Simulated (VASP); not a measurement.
A convergence study with VASP on Cu (space group Fm-3m): a few settings are varied, all else stays as given below, so the limit is that of these other settings.

```yaml
crystal:
  lattice:
    - [0.00000, 1.81042, 1.81042]
    - [1.81042, 0.00000, 1.81042]
    - [1.81042, 1.81042, 0.00000]
  atoms:
    - { symbol: Cu, position: [0.00000, 0.00000, 0.00000] }
```

The numbers are results of PBE GGA, VASP's PBE PAW potentials (set 64) (plane waves; VASP 6.6.1), not measurements. The last row used: 300 eV cut-off, 19×19×19 Γ-centred mesh, tetrahedra with Blöchl corrections, potentials Cu. The pressures include the Pulay stress of this low cut-off, which a denser mesh doesn't remove, so they show convergence with the mesh only, not the converged PBE pressure of this cell.

```json
[
 {"setting": "7×7×7 mesh", "E (eV/atom)": "-3.7362", "pressure (GPa)": "-1.50", "irreducible k-points": "20"},
 {"setting": "8×8×8 mesh", "E (eV/atom)": "-3.7342", "pressure (GPa)": "-1.46", "irreducible k-points": "29"},
 {"setting": "10×10×10 mesh", "E (eV/atom)": "___", "pressure (GPa)": "___", "irreducible k-points": "47"},
 {"setting": "12×12×12 mesh", "E (eV/atom)": "-3.7291", "pressure (GPa)": "-1.26", "irreducible k-points": "72"},
 {"setting": "15×15×15 mesh", "E (eV/atom)": "-3.7267", "pressure (GPa)": "-1.24", "irreducible k-points": "120"},
 {"setting": "19×19×19 mesh", "E (eV/atom)": "-3.7267", "pressure (GPa)": "___", "irreducible k-points": "220"}
]
```

Question: Complete the blanks.

Answer: 
- 19×19×19 mesh, pressure (GPa): -1.21
- 10×10×10 mesh, E (eV/atom): -3.7305
- 10×10×10 mesh, pressure (GPa): -1.33

Left out are rungs that failed or repeat a setting and relaxations that didn't move; long series are thinned to 24 rows.

The structure is a typed Cu crystal (space group no. 225). The cell was not relaxed at this level.
